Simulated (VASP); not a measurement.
Calculation: PBE GGA, VASP's PBE PAW potentials (set 64) (plane waves; VASP).

Gaps are without spin-orbit coupling.

```json
{
  "volume_per_atom": "10.50 Å³/atom",
  "band gap (over mesh and band path)": "1.37 eV",
  "smallest direct gap (over mesh and band path)": "4.53 eV",
  "hill_bulk_modulus": "212 GPa",
  "hill_shear_modulus": "187 GPa"
}
```

Problem. Which relaxed crystal gives these values?
A) SiC, F-43m (216)
B) CuI, F-43m (216)
C) Li2S, Fm-3m (225)
D) C, Fd-3m (227)

Solution. A, SiC, F-43m (216)
